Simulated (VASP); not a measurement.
A cell of BaF2 (fluorite) near equilibrium:

```
BaF2
1.0
    0.00000     3.14422     3.14422
    3.14422     0.00000     3.14422
    3.14422     3.14422     0.00000
Ba F
1 2
Cartesian
  0.00000   0.00000   0.00000
  1.57211   1.57211   1.57211
  4.71633   4.71633   4.71633
```

Calculation: PBE GGA, VASP's PBE PAW potentials (set 64) (plane waves; VASP).

Unless said otherwise, spin-orbit coupling is left out, though it shifts the bands of the heavy elements here.

```tsv
run	ΔE (meV/atom)	σxx	σyy	σzz	largest shear component, with its sign (GPa)	largest force (eV/Å)	gap (eV)
as it is	0.0	-0.22	-0.22	-0.22	0.00	0.000	6.59
after one change	28.6	5.66	3.70	5.66	0.00	0.000	6.90
```
Stress is in GPa, positive when the cell is compressed; gaps are those on the k-mesh, and 0.00 means metallic.

**Question.** Which change was made?
(A) uniaxial strain of +0.5 % along z
(B) biaxial strain of -4.0 % in the xz plane
(C) uniaxial strain of +1.5 % along x
(D) isotropic strain of -1.0 %

**Answer.** B, biaxial strain of -4.0 % in the xz plane

The compound is BaF2 in the fluorite structure.
